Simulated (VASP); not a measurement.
Output of a VASP run:

**OUTCAR**
```
 ion  position               nearest neighbor table
   1  0.129  0.250  0.119-   8 2.58   6 2.59   6 2.59
   2  0.871  0.750  0.881-   7 2.58   5 2.59   5 2.59
   3  0.371  0.750  0.619-   6 2.58   8 2.59   8 2.59
   4  0.629  0.250  0.381-   5 2.58   7 2.59   7 2.59
   5  0.849  0.250  0.515-   4 2.58   2 2.59   2 2.59
   6  0.151  0.750  0.485-   3 2.58   1 2.59   1 2.59
   7  0.651  0.750  0.015-   2 2.58   4 2.59   4 2.59
   8  0.349  0.250  0.985-   1 2.58   3 2.59   3 2.59
  LATTYP: Found a simple orthorhombic cell.
 ALAT       =     3.8250620000
 B/A-ratio  =     1.2316150692
 C/A-ratio  =     2.9721322164
 Subroutine PRICEL returns:
 Original cell was already a primitive cell.
 Subroutine GETGRP returns: Found  8 space group operations
The static configuration has the point symmetry S_2 .
 The point group associated with its full space group is D_2h.
The dynamic configuration has the point symmetry S_2 .
 Subroutine INISYM returns: Found  8 space group operations
 Subroutine IBZKPT returns following result:
 Found      4 irreducible k-points:

 Following reciprocal coordinates:
            Coordinates               Weight
  0.000000  0.000000  0.000000      1.000000
  0.000000  0.333333  0.000000      2.000000
  0.000000  0.000000  0.333333      2.000000
  0.000000  0.333333  0.333333      4.000000
   k-points           NKPTS =      4   k-points in BZ     NKDIM =      4   number of bands    NBANDS=     48
   number of dos      NEDOS =    301   number of ions     NIONS =      8
   total plane-waves  NPLWV =  43008
   dimension x,y,z NGX =    64 NGY =   24 NGZ =   28
   dimension x,y,z NGXF=   128 NGYF=   48 NGZF=   56
   ions per type =               4   4
   PREC   = accura    normal or accurate (medium, high low for compatibility)
   ISTART =      0    job   : 0-new  1-cont  2-samecut
   ICHARG =      2    charge: 1-file 2-atom 10-const
   ISPIN  =      1    spin polarized calculation?
   LNONCOLLINEAR =      F non collinear calculations
   LSORBIT =      F    spin-orbit coupling
   INIWAV =      1    electr: 0-lowe 1-rand  2-diag
   ENCUT  =  300.0 eV  22.05 Ry    4.70 a.u.  16.06  5.40  6.65*2*pi/ulx,y,z
   NELM   =    100;   NELMIN=  2; NELMDL= -5     # of ELM steps
   EDIFF  = 0.1E-05   stopping-criterion for ELM
   LREAL  =      F    real-space projection
   NLSPLINE    = F    spline interpolate recip. space projectors
   LMAXMIX     =    4 max onsite mixed and CHGCAR
   VOSKOWN=      0    Vosko Wilk Nusair interpolation
   EDIFFG = 0.1E-04   stopping-criterion for IOM
   NSW    =      0    number of steps for IOM
   NBLOCK =      1;   KBLOCK =      1    inner block; outer block
   IBRION =     -1    ionic relax: 0-MD 1-quasi-New 2-CG
   NFREE  =      0    steps in history (QN), initial steepest desc. (CG)
   ISIF   =      2    stress and relaxation
   ISYM   =      2    0-nonsym 1-usesym 2-fastsym
   TEIN   =    0.0    initial temperature
   TEBEG  =    0.0;   TEEND  =   0.0 temperature during run
   SMASS  =  -3.00    Nose mass-parameter (am)
   PSTRESS=    0.0 pullay stress
   NELECT =      80.0000    total number of electrons
   EFERMI =   0.00;   METHOD = LEGACY
   ISMEAR =     0;   SIGMA  =   0.01  broadening in eV -4-tet -1-fermi 0-gaus
   IALGO  =     38    algorithm
   LDIAG  =      T    sub-space diagonalisation (order eigenvalues)
   IMIX   =      4    mixing-type and parameters
     AMIX     =   0.40;   BMIX     =  1.00
     AMIX_MAG =   1.60;   BMIX_MAG =  1.00
     AMIN     =   0.10
   GGA     = PE    functional components
   VOSKOWN =     0    Vosko Wilk Nusair interpolation
   LHFCALC =     F    Hartree Fock is set to
   LHFONE  =     F    Hartree Fock one center treatment
   AEXX    =    0.0000 exact exchange contribution
   IVDW    =     0    specifies the selected vdW correction
   LEPSILON=     F    determine dielectric tensor
   LRPA    =     F    only Hartree local field effects (RPA)
  energy-cutoff  :      300.00
  volume of cell :      204.86
      direct lattice vectors                 reciprocal lattice vectors
...
```

File OSZICAR:
```
       N       E                     dE             d eps       ncg     rms          rms(c)
DAV:   1     0.702105492866E+03    0.70211E+03   -0.28458E+04   480   0.241E+03
DAV:   2     0.919220536493E+02   -0.61018E+03   -0.58956E+03   392   0.702E+02
DAV:   3    -0.270198529649E+02   -0.11894E+03   -0.11480E+03   480   0.178E+02
DAV:   4    -0.336702157489E+02   -0.66504E+01   -0.66102E+01   448   0.489E+01
DAV:   5    -0.338393225290E+02   -0.16911E+00   -0.16906E+00   456   0.797E+00    0.665E+00
DAV:   6    -0.333803485503E+02    0.45897E+00   -0.10026E+00   528   0.470E+00    0.419E+00
DAV:   7    -0.333721457367E+02    0.82028E-02   -0.32870E-01   464   0.194E+00    0.137E+00
DAV:   8    -0.333714500065E+02    0.69573E-03   -0.29577E-02   496   0.122E+00    0.232E-01
DAV:   9    -0.333720485805E+02   -0.59857E-03   -0.47912E-03   448   0.506E-01    0.898E-02
DAV:  10    -0.333721807303E+02   -0.13215E-03   -0.52744E-04   464   0.108E-01    0.379E-02
DAV:  11    -0.333722356232E+02   -0.54893E-04   -0.96997E-05   504   0.771E-02    0.136E-02
DAV:  12    -0.333722338563E+02    0.17669E-05   -0.12373E-05   376   0.187E-02    0.517E-03
DAV:  13    -0.333722351526E+02   -0.12963E-05   -0.38020E-06   368   0.938E-03    0.152E-03
DAV:  14    -0.333722351300E+02    0.22676E-07   -0.41164E-07   264   0.513E-03
   1 F= -.33372235E+02 E0= -.33372235E+02  d E =-.354551E-13
```

### OUTCAR
```
------------------------ aborting loop because EDIFF is reached ----------------------------------------
  FORCE on cell =-STRESS in cart. coord.  units (eV):
  Direction    XX          YY          ZZ          XY          YZ          ZX
  --------------------------------------------------------------------------------------
  Total        0.2426185      2.5256000     -1.7565333      0.0000000      0.0000000      0.0000000
  in kB        1.8974748     19.7522506    -13.7375221      0.0000000      0.0000000      0.0000000
  external PRESSURE =       2.6374011 kB  Pullay stress =       0.0000000 kB
  volume of cell :      204.86
      direct lattice vectors                 reciprocal lattice vectors
    11.368590000  0.000000000  0.000000000     0.087961656  0.000000000  0.000000000
     0.000000000  3.825062000  0.000000000     0.000000000  0.261433671  0.000000000
     0.000000000  0.000000000  4.711004000     0.000000000  0.000000000  0.212268977
  FREE ENERGIE OF THE ION-ELECTRON SYSTEM (eV)
  ---------------------------------------------------
  free  energy   TOTEN  =       -33.3722351300 eV

  energy  without entropy=      -33.3722351300  energy(sigma->0) =      -33.37223513
```
(Selected blocks of OUTCAR.)

POSCAR:
```
GeSe
1
   11.3685900000     0.0000000000     0.0000000000
    0.0000000000     3.8250620000     0.0000000000
    0.0000000000     0.0000000000     4.7110040000
Ge Se
4 4
Direct
  0.1291000000   0.2500000000   0.1190000000
  0.8709000000   0.7500000000   0.8810000000
  0.3709000000   0.7500000000   0.6190000000
  0.6291000000   0.2500000000   0.3810000000
  0.8492800000   0.2500000000   0.5154700000
  0.1507200000   0.7500000000   0.4845300000
  0.6507200000   0.7500000000   0.0154700000
  0.3492800000   0.2500000000   0.9845300000
```

Q: Reconstruct the remaining input files.

A: One answer among several that fit: the input of the run itself, PBE GGA, plane waves, VASP's PBE PAW potentials (set 64).

INCAR:
```
# general
SYSTEM  = GeSe
PREC    = Accurate
ENCUT   = 300
LREAL   = F
LASPH   = T

# electronic loop
EDIFF   = 1E-6
NELM    = 100
ALGO    = Normal
LMAXMIX = 4

# smearing
ISMEAR  = 0
SIGMA   = 0.01

# functional
GGA     = PE

# ions
ISIF    = 2

# output
LWAVE   = F
LCHARG  = F
```

KPOINTS:
```
Automatic mesh
0
Gamma
1 3 3
0 0 0
```

POTCAR, in this order: Ge_d Se (PBE.64 set). Program: vasp_std.

At this cut-off the stress carries a Pulay error, which pulls relaxed volumes low.

The structure comes from a computed database's GeSe entry; how it stands against other phases isn't given here. The cell was not relaxed at this level. The k-mesh is coarse (spacing up to 0.55 per Å, 2π included), so the numbers may not be converged in it.
